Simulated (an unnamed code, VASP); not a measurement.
**HfTeSe in two plane-wave programs**

One calculation is typed for both programs; each brings its own data sets. How far apart do they land? The cell is taken from a series of runs on this material, whose earlier steps may have relaxed, scaled, displaced or heated it; both programs get it as it stands.

Main program and level: unnamed code; plane waves, with VASP 6.6.1 beside it; PBEsol.

## (1) Starting point

The cell holds 3 atoms: 1 Hf, 1 Se and 1 Te. Its edges and angles: a = 3.982 Å, b = 3.982 Å, c = 30.000 Å, α = 90.0°, β = 90.0°, γ = 120.0°. Vacuum lies along c.

## (2) VASP: zone-centre phonons, PBEsol

Second derivatives magnify differences that forces hide, and they need a tight electronic threshold.

Lines of VASP's logs that name or quote its potential files are left out.

Input file INCAR:

```
SYSTEM = HfTeSe
PREC = Accurate
ENCUT = 500
EDIFF = 1E-08
NELM = 120
ISMEAR = 0
SIGMA = 0.01
LREAL = .FALSE.
ALGO = Normal
GGA = PS
NBANDS = 17
LASPH = .TRUE.
LORBIT = 11
LWAVE = .FALSE.
LCHARG = .FALSE.
ISIF = 2
IBRION = 8
GGA_COMPAT = .FALSE.
EFERMI = MIDGAP
NELMDL = -8
KPAR = 2
```

Input file POSCAR:

```
HfTeSe
1.0
    3.9823299425      0.0000000000      0.0000000000
   -1.9911649712      3.4487988964      0.0000000000
    0.0000000000      0.0000000000     30.0000000000
Hf Se Te
1 1 1
Direct
    0.0000000000      0.0000000000      0.3366049836
    0.3333333333      0.6666666667      0.3827145863
    0.6666666667      0.3333333333      0.2773470967
```

Input file KPOINTS:

```
Automatic mesh
0
Gamma
12 12 1
0 0 0
```

PAW data sets: Hf_pv, Se and Te (PBE family, release 64).

Started as:

```
$ mpirun -np 2 vasp_std
```

Numbers of over 12 decimals in the logs are rounded to 6 here.

The program printed:

```text
[banner, memory and clock lines left out]
running    2 mpi-ranks, on    1 nodes
 distrk:  each k-point on    1 cores,    2 groups
 distr:  one band on    1 cores,    1 groups

 POSCAR found type information on POSCAR HfSeTe
 POSCAR found :  3 types and       3 ions
|                                                                             |
|               ----> ADVICE to this user running VASP <----                  |
|                                                                             |
|     You enforced a specific xc type in the INCAR file but a different       |
|     [... a line on the potential file left out ...]
|     I HOPE YOU KNOW WHAT YOU ARE DOING!                                     |
|                                                                             |

 LDA part: xc-table for (Slater+PW92), standard interpolation
 POSCAR, INCAR and KPOINTS ok, starting setup
 FFT: planning ... GRIDC
 FFT: planning ... GRID_SOFT
 FFT: planning ... GRID
 WAVECAR not read
 entering main loop
       N       E                     dE             d eps       ncg     rms          rms(c)
DAV:   1     0.997644598539E+02    0.99764E+02   -0.85458E+03   806   0.861E+02
DAV:   2    -0.986397163618E+01   -0.10963E+03   -0.10748E+03   850   0.151E+02
DAV:   3    -0.220010536354E+02   -0.12137E+02   -0.12094E+02   958   0.499E+01
DAV:   4    -0.222429529351E+02   -0.24190E+00   -0.24152E+00   995   0.835E+00
DAV:   5    -0.222453077207E+02   -0.23548E-02   -0.23542E-02  1011   0.731E-01
DAV:   6    -0.222453514424E+02   -0.43722E-04   -0.43719E-04  1012   0.800E-02
DAV:   7    -0.222453520831E+02   -0.64070E-06   -0.64065E-06  1019   0.931E-03
DAV:   8    -0.222453520975E+02   -0.14393E-07   -0.14313E-07  1020   0.116E-03    0.417E+01
DAV:   9    -0.209980710987E+02    0.12473E+01   -0.39072E+00   750   0.850E+00    0.307E+01
DAV:  10    -0.209551171038E+02    0.42954E-01   -0.15662E+00   851   0.683E+00    0.931E+00
DAV:  11    -0.208884616567E+02    0.66655E-01   -0.26244E-01   820   0.289E+00    0.150E+00
DAV:  12    -0.208867160004E+02    0.17457E-02   -0.32815E-02   874   0.977E-01    0.213E-01
DAV:  13    -0.208865516704E+02    0.16433E-03   -0.27152E-03   889   0.279E-01    0.205E-01
DAV:  14    -0.208864069850E+02    0.14469E-03   -0.31685E-04   937   0.934E-02    0.154E-01
[...]
DAV:  24    -0.208869037921E+02   -0.69144E-05   -0.17040E-07   791   0.109E-03    0.135E-03
DAV:  25    -0.208869048290E+02   -0.10369E-05   -0.35732E-09   729   0.312E-04    0.543E-04
DAV:  26    -0.208869072427E+02   -0.24137E-05   -0.48842E-08   665   0.474E-04    0.292E-04
DAV:  27    -0.208869082950E+02   -0.10523E-05   -0.14939E-08   674   0.278E-04    0.169E-04
DAV:  28    -0.208869087036E+02   -0.40855E-06   -0.45249E-09   695   0.182E-04    0.184E-04
DAV:  29    -0.208869087988E+02   -0.95214E-07    0.45663E-10   746   0.748E-05    0.975E-05
DAV:  30    -0.208869088372E+02   -0.38474E-07    0.72563E-10   630   0.461E-05    0.196E-05
DAV:  31    -0.208869088445E+02   -0.72705E-08    0.96289E-10   601   0.171E-05
   1 F= -.20886909E+02 E0= -.20886909E+02  d E =-.303077E-98
 Linear response reoptimize wavefunctions to high precision
DAV:   1    -0.208869088506E+02   -0.61109E-08    0.95373E-10   651   0.135E-05
DAV:   2    -0.208869088505E+02    0.12824E-09    0.99065E-10   483   0.380E-06
DAV:   3    -0.208869088506E+02   -0.15007E-09    0.98114E-10   396   0.173E-06
 Linear response DOF=           6
 Linear response progress:
  Degree of freedom:   1/  6
       N       E                     dE             d eps       ncg     rms          rms(c)
RMM:   1    -0.218851246960E+00   -0.21885E+00    0.43996E+00  2653   0.131E+01
RMM:   2    -0.226472779827E+00   -0.76215E-02   -0.40847E-02  3837   0.129E+00    0.527E-01
RMM:   3    -0.226083730753E+00    0.38905E-03   -0.22672E-03  5463   0.230E-01    0.176E-01
RMM:   4    -0.225739475488E+00    0.34426E-03   -0.22453E-04  5483   0.739E-02    0.136E-01
RMM:   5    -0.225374316313E+00    0.36516E-03   -0.46498E-05  5269   0.433E-02    0.848E-03
RMM:   6    -0.225356319818E+00    0.17996E-04   -0.85639E-06  5784   0.118E-02    0.827E-03
RMM:   7    -0.225361819070E+00   -0.54993E-05   -0.14608E-06  5836   0.488E-03    0.744E-03
RMM:   8    -0.225359136700E+00    0.26824E-05   -0.85650E-08  6062   0.157E-03    0.194E-03
RMM:   9    -0.225358637760E+00    0.49894E-06    0.31749E-08  6307   0.675E-04    0.558E-04
RMM:  10    -0.225358545459E+00    0.92301E-07    0.14830E-07  6345   0.284E-04    0.187E-04
RMM:  11    -0.225358605155E+00   -0.59696E-07    0.10822E-07  6308   0.152E-04    0.933E-05
RMM:  12    -0.225358578847E+00    0.26308E-07    0.77591E-08  5954   0.999E-05    0.124E-04
RMM:  13    -0.225358570881E+00    0.79659E-08    0.52870E-08  6220   0.674E-05    0.665E-05
 first order change of Fermi-energy   0.25568E+00
 force on displaced ion       1 direction 1 :  -2.890   0.000   0.000
 Linear response progress:
  Degree of freedom:   2/  6
       N       E                     dE             d eps       ncg     rms          rms(c)
RMM:   1    -0.261038670782E+00   -0.26104E+00    0.45019E+00   693   0.131E+01
RMM:   2    -0.269778622093E+00   -0.87400E-02   -0.39895E-02   985   0.126E+00    0.490E-01
RMM:   3    -0.268841352409E+00    0.93727E-03   -0.27198E-03  1360   0.253E-01    0.202E-01
[...]
RMM:  12    -0.268033477362E+00   -0.72607E-07    0.14870E-06  1456   0.391E-04    0.899E-04
 first order change of Fermi-energy   0.19157E+01
 force on displaced ion       1 direction 3 :   0.000  -0.000 -12.138
 Linear response progress:
  Degree of freedom:   3/  6
       N       E                     dE             d eps       ncg     rms          rms(c)
RMM:   1    -0.817582749578E-01   -0.81758E-01    0.93901E-02  6297   0.142E+00
RMM:   2    -0.821652951725E-01   -0.40702E-03   -0.27931E-03  4458   0.246E-01    0.389E-01
RMM:   3    -0.823506722740E-01   -0.18538E-03   -0.42734E-04  4452   0.995E-02    0.249E-01
RMM:   4    -0.828729104234E-01   -0.52224E-03   -0.30642E-04  4301   0.837E-02    0.305E-02
RMM:   5    -0.827077913180E-01    0.16512E-03   -0.25902E-05  4321   0.249E-02    0.185E-02
RMM:   6    -0.826962738001E-01    0.11518E-04   -0.33693E-06  4981   0.844E-03    0.648E-03
RMM:   7    -0.827140764884E-01   -0.17803E-04   -0.82770E-07  4307   0.406E-03    0.234E-03
RMM:   8    -0.827076724283E-01    0.64041E-05    0.19535E-08  4665   0.137E-03    0.127E-03
RMM:   9    -0.827078568301E-01   -0.18440E-06    0.23364E-08  5129   0.472E-04    0.920E-04
RMM:  10    -0.827072807839E-01    0.57605E-06   -0.66778E-09  4423   0.241E-04    0.446E-04
RMM:  11    -0.827068049551E-01    0.47583E-06   -0.16058E-08  4666   0.116E-04    0.150E-04
RMM:  12    -0.827068153916E-01   -0.10436E-07   -0.13637E-08  5317   0.463E-05    0.118E-04
RMM:  13    -0.827068453873E-01   -0.29996E-07   -0.23608E-09  4878   0.238E-05    0.172E-05
RMM:  14    -0.827068540893E-01   -0.87020E-08   -0.19449E-09  4744   0.182E-05    0.757E-06
 first order change of Fermi-energy   0.10729E-02
 force on displaced ion       2 direction 1 :  -4.101   0.001   0.001
 Linear response progress:
  Degree of freedom:   4/  6
       N       E                     dE             d eps       ncg     rms          rms(c)
RMM:   1    -0.112480017068E+00   -0.11248E+00    0.92071E-02  1582   0.136E+00
RMM:   2    -0.112548089015E+00   -0.68072E-04   -0.20287E-03  1144   0.206E-01    0.314E-01
RMM:   3    -0.112440677464E+00    0.10741E-03   -0.43583E-04  1176   0.908E-02    0.201E-01
RMM:   4    -0.112541090195E+00   -0.10041E-03   -0.14447E-04  1155   0.461E-02    0.270E-02
RMM:   5    -0.112507299307E+00    0.33791E-04   -0.10913E-05  1106   0.147E-02    0.126E-02
RMM:   6    -0.112485848383E+00    0.21451E-04   -0.12183E-06  1202   0.471E-03    0.690E-03
RMM:   7    -0.112477155966E+00    0.86924E-05   -0.24966E-07  1215   0.209E-03    0.127E-03
RMM:   8    -0.112479656544E+00   -0.25006E-05   -0.46478E-08  1164   0.744E-04    0.937E-04
RMM:   9    -0.112479777197E+00   -0.12065E-06   -0.45965E-08  1159   0.566E-04    0.257E-04
RMM:  10    -0.112478755830E+00    0.10214E-05   -0.30441E-09  1126   0.224E-04    0.172E-04
RMM:  11    -0.112477874423E+00    0.88141E-06   -0.34710E-08  1207   0.336E-04    0.182E-04
RMM:  12    -0.112477927288E+00   -0.52865E-07   -0.73952E-09  1171   0.847E-05    0.138E-04
RMM:  13    -0.112477944918E+00   -0.17630E-07   -0.13663E-08  1253   0.151E-04    0.359E-05
RMM:  14    -0.112477917124E+00    0.27794E-07   -0.16148E-08  1205   0.468E-05    0.222E-05
RMM:  15    -0.112477929219E+00   -0.12095E-07    0.67241E-10  1236   0.595E-05    0.131E-05
RMM:  16    -0.112477938102E+00   -0.88827E-08    0.10721E-08  1206   0.301E-05    0.135E-05
 first order change of Fermi-energy  -0.10340E+01
 force on displaced ion       2 direction 3 :   0.000  -0.000  -6.754
 Linear response progress:
  Degree of freedom:   5/  6
       N       E                     dE             d eps       ncg     rms          rms(c)
RMM:   1    -0.432659940743E-01   -0.43266E-01    0.41838E-02  6207   0.917E-01
RMM:   2    -0.443816427120E-01   -0.11156E-02   -0.19611E-03  4749   0.208E-01    0.259E-01
RMM:   3    -0.444841219212E-01   -0.10248E-03   -0.21152E-04  4386   0.751E-02    0.162E-01
RMM:   4    -0.447137284066E-01   -0.22961E-03   -0.89712E-05  4366   0.508E-02    0.114E-02
RMM:   5    -0.446842483802E-01    0.29480E-04   -0.63485E-06  4614   0.127E-02    0.666E-03
RMM:   6    -0.446714112347E-01    0.12837E-04   -0.10756E-06  4568   0.504E-03    0.251E-03
RMM:   7    -0.446719611583E-01   -0.54992E-06    0.35562E-08  4918   0.147E-03    0.177E-03
RMM:   8    -0.446700881160E-01    0.18730E-05   -0.45487E-08  4587   0.595E-04    0.551E-04
RMM:   9    -0.446702968924E-01   -0.20878E-06   -0.50578E-08  4986   0.206E-04    0.236E-04
RMM:  10    -0.446703883197E-01   -0.91427E-07   -0.20681E-10  4822   0.903E-05    0.594E-05
RMM:  11    -0.446703265223E-01    0.61797E-07    0.14722E-08  4972   0.334E-05    0.176E-05
RMM:  12    -0.446703142344E-01    0.12288E-07   -0.13342E-08  4788   0.195E-05    0.391E-06
RMM:  13    -0.446703083152E-01    0.59193E-08   -0.15871E-08  4806   0.144E-05    0.107E-06
 first order change of Fermi-energy  -0.25673E+00
 force on displaced ion       3 direction 1 :  -2.830  -0.000  -0.001
 Linear response progress:
  Degree of freedom:   6/  6
       N       E                     dE             d eps       ncg     rms          rms(c)
RMM:   1    -0.761272392092E-01   -0.76127E-01    0.55653E-02  1567   0.933E-01
RMM:   2    -0.765228442113E-01   -0.39561E-03   -0.22927E-03  1226   0.228E-01    0.418E-01
RMM:   3    -0.764299294220E-01    0.92915E-04   -0.29010E-04  1108   0.835E-02    0.253E-01
RMM:   4    -0.764458594277E-01   -0.15930E-04   -0.63523E-05  1124   0.382E-02    0.447E-02
RMM:   5    -0.764446345058E-01    0.12249E-05   -0.80871E-06  1174   0.148E-02    0.128E-02
RMM:   6    -0.764292931998E-01    0.15341E-04   -0.13538E-06  1117   0.531E-03    0.546E-03
RMM:   7    -0.764286574008E-01    0.63580E-06   -0.18107E-07  1221   0.183E-03    0.249E-03
RMM:   8    -0.764331598526E-01   -0.45025E-05   -0.26050E-08  1169   0.101E-03    0.146E-03
RMM:   9    -0.764344350624E-01   -0.12752E-05   -0.18865E-08  1146   0.478E-04    0.426E-04
RMM:  10    -0.764340541045E-01    0.38096E-06   -0.11314E-08  1175   0.231E-04    0.277E-04
RMM:  11    -0.764354729671E-01   -0.14189E-05   -0.47094E-08  1236   0.436E-04    0.465E-04
RMM:  12    -0.764355453440E-01   -0.72377E-07   -0.66804E-08  1172   0.795E-05    0.367E-04
RMM:  13    -0.764362126513E-01   -0.66731E-06   -0.38799E-09  1262   0.212E-04    0.178E-04
RMM:  14    -0.764362208757E-01   -0.82244E-08   -0.13273E-08  1262   0.854E-05    0.260E-05
 first order change of Fermi-energy  -0.89114E+00
 force on displaced ion       3 direction 3 :   0.000   0.000  -8.042
 Linear response finished
```

OUTCAR, selected parts (step 2):

```text
ion  position               nearest neighbor table
   1  0.000  0.000  0.337-   2 2.68   2 2.68   2 2.68   3 2.91   3 2.91   3 2.91
   2  0.333  0.667  0.383-   1 2.68   1 2.68   1 2.68
   3  0.667  0.333  0.277-   1 2.91   1 2.91   1 2.91

  LATTYP: Found a hexagonal cell.
 ALAT       =     3.9823299425
 C/A-ratio  =     7.5332783655

 Subroutine GETGRP returns: Found  6 space group operations
 (whereof  6 operations were pure point group operations)

The static configuration has the point symmetry C_3v.

 Found     19 irreducible k-points:

   k-points           NKPTS =     19   k-points in BZ     NKDIM =     19   number of bands    NBANDS=     17

   dimension x,y,z NGX =    30 NGY =   30 NGZ =  224
   dimension x,y,z NGXF=    60 NGYF=   60 NGZF=  448

   ENCUT  =  500.0 eV  36.75 Ry    6.06 a.u.   7.26  7.26 54.70*2*pi/ulx,y,z

   NELECT =      22.0000    total number of electrons

 k-points in reciprocal lattice and weights: Automatic mesh
   0.00000000  0.00000000  0.00000000       0.007
   0.08333333 -0.00000000  0.00000000       0.042
   0.16666667 -0.00000000  0.00000000       0.042
   0.25000000 -0.00000000  0.00000000       0.042
   0.33333333  0.00000000  0.00000000       0.042
   0.41666667  0.00000000  0.00000000       0.042
   0.50000000 -0.00000000  0.00000000       0.021
   0.08333333  0.08333333  0.00000000       0.042
   0.16666667  0.08333333  0.00000000       0.083
[...]
0.33333333  0.25000000  0.00000000       0.083
   0.33333333  0.33333333  0.00000000       0.014

 average (electrostatic) potential at core
       1 -46.4055       2 -61.1217       3 -96.6246

  Total       -2.4536045     -2.4536045     -0.0844644     -0.0000000      0.0000000      0.0000000
  in kB       -9.5408875     -9.5408875     -0.3284413     -0.0000000      0.0000000      0.0000000
  external PRESSURE =      -6.4700721 kB  Pullay stress =       0.0000000 kB

  energy-cutoff  :      500.00
  volume of cell :      412.03
      direct lattice vectors                 reciprocal lattice vectors
     3.982329942  0.000000000  0.000000000     0.251109279  0.144978010  0.000000000
    -1.991164971  3.448798896  0.000000000     0.000000000  0.289956019  0.000000000
     0.000000000  0.000000000 30.000000000     0.000000000  0.000000000  0.033333333

 POSITION                                       TOTAL-FORCE (eV/Angst)
 -----------------------------------------------------------------------------------
      0.00000      0.00000     10.09815         0.000000     -0.000000      0.016042
     -0.00000      2.29920     11.48144        -0.000000      0.000000     -0.033475
      1.99116      1.14960      8.32041         0.000000     -0.000000      0.017432
 -----------------------------------------------------------------------------------
    total drift:                                0.000000     -0.000000     -0.000277

 Eigenvectors and eigenvalues of the dynamical matrix
 ----------------------------------------------------

   1 f  =    5.638409 THz    35.427170 2PiTHz  188.077088 cm-1    23.318577 meV
             X         Y         Z           dx          dy          dz
      0.000000  0.000000 10.098150    -0.000000    0.000000   -0.704275
     -0.000000  2.299199 11.481438    -0.000000    0.000000    0.620243
      1.991165  1.149600  8.320413     0.000000   -0.000000    0.345391

   2 f  =    4.597366 THz    28.886100 2PiTHz  153.351612 cm-1    19.013168 meV
             X         Y         Z           dx          dy          dz
      0.000000  0.000000 10.098150    -0.000000   -0.000000    0.200693
     -0.000000  2.299199 11.481438    -0.000000    0.000000    0.640615
      1.991165  1.149600  8.320413     0.000000   -0.000000   -0.741171

   3 f  =    4.011736 THz    25.206482 2PiTHz  133.817114 cm-1    16.591200 meV
             X         Y         Z           dx          dy          dz
      0.000000  0.000000 10.098150    -0.254483   -0.096532   -0.000000
     -0.000000  2.299199 11.481438     0.828440    0.314248   -0.000000
      1.991165  1.149600  8.320413    -0.350910   -0.133109   -0.000000

   4 f  =    4.011736 THz    25.206482 2PiTHz  133.817114 cm-1    16.591200 meV
             X         Y         Z           dx          dy          dz
      0.000000  0.000000 10.098150    -0.096532    0.254483    0.000000
     -0.000000  2.299199 11.481438     0.314248   -0.828440    0.000000
      1.991165  1.149600  8.320413    -0.133109    0.350910    0.000000

   5 f  =    2.444638 THz    15.360116 2PiTHz   81.544357 cm-1    10.110207 meV
             X         Y         Z           dx          dy          dz
      0.000000  0.000000 10.098150    -0.636015   -0.241270    0.000000
     -0.000000  2.299199 11.481438     0.092277    0.035005    0.000000
      1.991165  1.149600  8.320413     0.679094    0.257613    0.000000

   6 f  =    2.444638 THz    15.360116 2PiTHz   81.544357 cm-1    10.110207 meV
             X         Y         Z           dx          dy          dz
      0.000000  0.000000 10.098150    -0.241270    0.636015   -0.000000
     -0.000000  2.299199 11.481438     0.035005   -0.092277   -0.000000
      1.991165  1.149600  8.320413     0.257613   -0.679094   -0.000000

   7 f/i=    0.000960 THz     0.006035 2PiTHz    0.032039 cm-1     0.003972 meV
             X         Y         Z           dx          dy          dz
      0.000000  0.000000 10.098150    -0.178791    0.656679    0.000000
     -0.000000  2.299199 11.481438    -0.119000    0.437074    0.000000
      1.991165  1.149600  8.320413    -0.151279    0.555631    0.000000

   8 f/i=    0.000960 THz     0.006035 2PiTHz    0.032039 cm-1     0.003972 meV
             X         Y         Z           dx          dy          dz
      0.000000  0.000000 10.098150    -0.656679   -0.178791   -0.000000
     -0.000000  2.299199 11.481438    -0.437074   -0.119000   -0.000000
      1.991165  1.149600  8.320413    -0.555631   -0.151279   -0.000000

   9 f/i=    0.001160 THz     0.007291 2PiTHz    0.038707 cm-1     0.004799 meV
             X         Y         Z           dx          dy          dz
      0.000000  0.000000 10.098150    -0.000000   -0.000000    0.680969
     -0.000000  2.299199 11.481438    -0.000000   -0.000000    0.452671
      1.991165  1.149600  8.320413    -0.000000   -0.000000    0.575648

 ELASTIC MODULI CONTR FROM IONIC RELAXATION (kBar)
 Direction    XX          YY          ZZ          XY          YZ          ZX
 --------------------------------------------------------------------------------
 XX         -72.9089    -50.5234   -101.5155     -0.0000     34.1757      0.0000
 YY         -50.5234    -72.9089   -101.5155     -0.0000    -34.1757     -0.0000
 ZZ        -101.5155   -101.5155   -174.9102     -0.0000      0.0000     -0.0000
 XY          -0.0000     -0.0000     -0.0000    -11.1927     -0.0000     31.2335
 YZ          34.1757    -34.1757      0.0000     -0.0000   -109.6029     -0.0000
 ZX           0.0000     -0.0000     -0.0000     31.2335     -0.0000    -88.6998
 --------------------------------------------------------------------------------
```

(Continued in part 2 of 2.)

[Lines on the potential files, build, host, timing and source positions are cut from VASP's logs without a mark.]

[Logs are printed without paths, hosts, clocks, repeated set-up lines and the standing remarks that a program may print on its own settings, such as how far it seeks lower states.]

[Hosts, paths, dates, database ids (printed as entryN), source tags and the programs' standing remarks are cut or masked in the printed files.]

[VASP runs that did not converge can be left out without a line of their own.]
